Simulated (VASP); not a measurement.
# Ba3Mg (Fm-3m) in VASP: single point with LDA

Aim: the single point of Ba3Mg with LDA.

Everything below comes from runs of VASP 6.6.1. Logs are shortened: lines on timing, memory, paths and dates and some standing lists are left out, and cuts for length are marked.

## Step 1: The structure

Symmetry: Fm-3m, No. 225, cubic system. The conventional cell has a = 9.337 Å, b = 9.337 Å, c = 9.337 Å, α = 90.00°, β = 90.00°, γ = 90.00°. Around Mg (site symmetry m-3m) lie 8 Ba at 4.04 Å. Around Ba (site symmetry m-3m) lie 8 Ba at 4.04 Å. Ba (site symmetry -43m) is surrounded by 4 Mg at 4.04 Å and 4 Ba at 4.04 Å.

The cell was built by a generator and needn't be a form met in nature.

## Step 2: Single point, LDA

INCAR

```
PREC     = Accurate       # precision mode
ENCUT    = 520            # plane-wave cutoff, eV
EDIFF    = 1E-6           # SCF threshold, eV
ISMEAR   = 0              # smearing method
SIGMA    = 0.1            # smearing width, eV
LREAL    = F              # projectors in reciprocal space
LASPH    = T              # aspherical terms in the spheres
NELM     = 80             # most SCF steps
ALGO     = Fast           # electronic algorithm
ISIF     = 2              # what is computed and relaxed
LWAVE    = F              # write WAVECAR
LCHARG   = F              # write CHGCAR
GGA      = CA             # functional
NBANDS   = 24             # bands
```

KPOINTS

```
regular mesh
0
Gamma
  4 4 4
```

POSCAR

```
Ba3Mg
1.0
   -4.6686612800      0.0000000000      4.6686612800
    0.0000000000      4.6686612800      4.6686612800
   -4.6686612800      4.6686612800      0.0000000000
Mg Ba
1 3
Direct
    0.0000000000      0.0000000000      0.0000000000
    0.5000000000      0.5000000000      0.5000000000
    0.7500000000      0.7500000000      0.7500000000
    0.2500000000      0.2500000000      0.2500000000
```

Potentials or basis: VASP PAW LDA potentials, release 64 (Mg, Ba_sv).

Launch:

```console
$ cat potpaw_LDA.64/Mg/POTCAR potpaw_LDA.64/Ba_sv/POTCAR > POTCAR
$ mpirun -np 1 vasp_std > vasp.out
```

OUTCAR:

```text
PREC = Accurate
   ENCUT = 520
   EDIFF = 1E-6
   ISMEAR = 0
   LREAL = F
   LASPH = T
   NELM = 80
   ISIF = 2
   GGA = CA

 ion  position               nearest neighbor table
   1  0.000  0.000  0.000-   3 4.04   3 4.04   3 4.04   3 4.04   4 4.04   4 4.04   4 4.04   4 4.04

   2  0.500  0.500  0.500-   4 4.04   4 4.04   4 4.04   3 4.04   4 4.04   3 4.04   3 4.04   3 4.04

   3  0.750  0.750  0.750-   2 4.04   2 4.04   2 4.04   1 4.04   2 4.04   1 4.04   1 4.04   1 4.04
                             4 4.67   4 4.67   4 4.67   4 4.67   4 4.67   4 4.67
   4  0.250  0.250  0.250-   1 4.04   1 4.04   1 4.04   1 4.04   2 4.04   2 4.04   2 4.04   2 4.04
                             3 4.67   3 4.67   3 4.67   3 4.67   3 4.67   3 4.67

  LATTYP: Found a face centered cubic cell.
 ALAT       =     9.3373225600

  Lattice vectors:

 A1 = (  -4.6686612800,   0.0000000000,   4.6686612800)
 A2 = (   0.0000000000,   4.6686612800,   4.6686612800)
 A3 = (  -4.6686612800,   4.6686612800,   0.0000000000)

Analysis of symmetry for initial positions (statically):
=====================================================================
 Subroutine PRICEL returns:
 Original cell was already a primitive cell.

 Routine SETGRP: Setting up the symmetry group for a
 face centered cubic supercell.

 Subroutine GETGRP returns: Found 48 space group operations
 (whereof 48 operations were pure point group operations)
 out of a pool of 48 trial point group operations.

The static configuration has the point symmetry O_h .

Analysis of symmetry for dynamics (positions and initial velocities):
=====================================================================
 Subroutine PRICEL returns:
 Original cell was already a primitive cell.

 Routine SETGRP: Setting up the symmetry group for a
 face centered cubic supercell.

 Subroutine GETGRP returns: Found 48 space group operations
 (whereof 48 operations were pure point group operations)
 out of a pool of 48 trial point group operations.

The dynamic configuration has the point symmetry O_h .

 Subroutine INISYM returns: Found 48 space group operations
 (whereof 48 operations are pure point group operations),
 and found     1 'primitive' translations

[... 80 lines left out ...]
   NELM   =     80;   NELMIN=  2; NELMDL= -5     # of ELM steps
   EDIFF  = 0.1E-05   stopping-criterion for ELM
   LREAL  =      F    real-space projection
   EDIFFG = 0.1E-04   stopping-criterion for IOM
   NSW    =      0    number of steps for IOM
   IBRION =     -1    ionic relax: 0-MD 1-quasi-New 2-CG
   NFREE  =      0    steps in history (QN), initial steepest desc. (CG)
   ISIF   =      2    stress and relaxation
   ISYM   =      2    0-nonsym 1-usesym 2-fastsym
   POTIM  = 0.5000    time-step for ionic-motion
   TEBEG  =    0.0;   TEEND  =   0.0 temperature during run
   PSTRESS=    0.0 pullay stress
   NELECT =      32.0000    total number of electrons
   NUPDOWN=      -1.0000    fix difference up-down
   EMIN   =  10.00;   EMAX   =-10.00  energy-range for DOS
   EFERMI =   0.00;   METHOD = LEGACY
   ISMEAR =     0;   SIGMA  =   0.10  broadening in eV -4-tet -1-fermi 0-gaus
   EFERMI_NEDOS =   21; number of points for ismear=-14 and -15
   IALGO  =     68    algorithm
   IMIX   =      4    mixing-type and parameters
     AMIX     =   0.40;   BMIX     =  1.00
     AMIX_MAG =   1.60;   BMIX_MAG =  1.00
  volume/ion in A,a.u.               =      50.88       343.36
  Fermi-wavevector in a.u.,A,eV,Ry     =   0.883600  1.669762 10.622739  0.780749
  Thomas-Fermi vector in A             =   2.004388
   LORBIT       =      0    0 simple, 1 ext, 2 COOP (PROOUT), +10 PAW based schemes
   GGA     = CA    functional components
   LHFCALC =     F    Hartree Fock is set to
   AEXX    =    0.0000 exact exchange contribution
   IVDW    =     0    specifies the selected vdW correction
   LEPSILON=     F    determine dielectric tensor
   LRPA    =     F    only Hartree local field effects (RPA)
 non-spin polarized calculation
 RMM-DIIS sequential band-by-band and
 Gauss-broadening in eV      SIGMA  =   0.10
  energy-cutoff  :      520.00
  volume of cell :      203.52
 maximum number of plane-waves:      5577
 NGX is ok and might be reduce to    50
   NGX = 25   NGY = 25   NGZ = 25

 number of electron      32.0000001 magnetization

 Free energy of the ion-electron system (eV)
  ---------------------------------------------------
  ext. energy  EPLUGINS =         0.00000000
  ---------------------------------------------------
  free energy    TOTEN  =        -8.21841483 eV

  energy without entropy =       -8.15952210  energy(sigma->0) =       -8.18896847

 E-fermi :   1.6599     XC(G=0):  -7.8948

 val. band max:        1.6445615041   @ k =   0.2500   0.2500   0.0000
 cond. band min:       1.6741567533   @ k =   0.5000   0.2500   0.0000
 fundamental gap:      0.0295952491
 Fermi energy:         1.6599281504

 k-point     1 :       0.0000    0.0000    0.0000
  band No.  band energies     occupation
      1     -27.1991      2.00000
      2     -26.9945      2.00000
      3     -26.9945      2.00000
      4     -12.5394      2.00000
      5     -12.5394      2.00000
      6     -12.5394      2.00000
[... 205 lines left out ...]
     23       3.3116      0.00000
     24       4.2279      0.00000

------------------------ aborting loop because EDIFF is reached ----------------------------------------

  FORCE on cell =-STRESS in cart. coord.  units (eV):
  Direction    XX          YY          ZZ          XY          YZ          ZX
  --------------------------------------------------------------------------------------
  -------------------------------------------------------------------------------------
  Total       -2.1871562     -2.1871562     -2.1871562     -0.0000000      0.0000000      0.0000000
  in kB      -17.2180231    -17.2180231    -17.2180231     -0.0000000      0.0000000      0.0000000
  external PRESSURE =     -17.2180231 kB  Pullay stress =       0.0000000 kB

 VOLUME and BASIS-vectors are now :
 -----------------------------------------------------------------------------
  energy-cutoff  :      520.00
  volume of cell :      203.52
      direct lattice vectors                 reciprocal lattice vectors
    -4.668661280  0.000000000  4.668661280    -0.107097082 -0.107097082  0.107097082
     0.000000000  4.668661280  4.668661280     0.107097082  0.107097082  0.107097082
    -4.668661280  4.668661280  0.000000000    -0.107097082  0.107097082 -0.107097082

 POSITION                                       TOTAL-FORCE (eV/Angst)
 -----------------------------------------------------------------------------------
      0.00000      0.00000      0.00000        -0.000000      0.000000      0.000000
     -4.66866      4.66866      4.66866        -0.000000      0.000000      0.000000
     -7.00299      7.00299      7.00299         0.000000     -0.000000     -0.000000
     -2.33433      2.33433      2.33433        -0.000000      0.000000      0.000000
 -----------------------------------------------------------------------------------
    total drift:                               -0.000000     -0.000000      0.000000

  FREE ENERGIE OF THE ION-ELECTRON SYSTEM (eV)
  ---------------------------------------------------
  free  energy   TOTEN  =        -8.2184148346 eV

  energy  without entropy=       -8.1595220985  energy(sigma->0) =       -8.18896847
```

stdout:

```text
POSCAR found type information on POSCAR MgBa
 POSCAR found :  2 types and       4 ions
 scaLAPACK will be used
 LDA part: xc-table for (Slater(with rela. corr.)+CA(PZ))
 , standard interpolation
 POSCAR, INCAR and KPOINTS ok, starting setup
 FFT: planning ... GRIDC
 FFT: planning ... GRID_SOFT
 FFT: planning ... GRID
 WAVECAR not read
 entering main loop
```

Wall time 64 s (1 thread of Intel Xeon Platinum 8375C at 2.90GHz (Ice Lake), shared host); peak memory 0.28 GiB.

Results:

```yaml
Free_energy: -8.2184 eV
Pressure: -1.7 GPa
Band_gap_on_the_k_mesh: none (metal or under the smearing width)
```

Levels at points of the mesh, in eV from the Fermi level:
```
           k point  band 14  band 15  band 16  band 17  band 18  band 19
(0.00, 0.00, 0.00)    -0.38    -0.38    -0.13    -0.13    -0.13     1.06
(0.50, 0.00, 0.00)    -1.53    -0.34    -0.34     0.42     0.67     0.67
(0.50, 0.50, 0.00)    -1.25    -0.64    -0.45     0.69     0.69     0.75
```
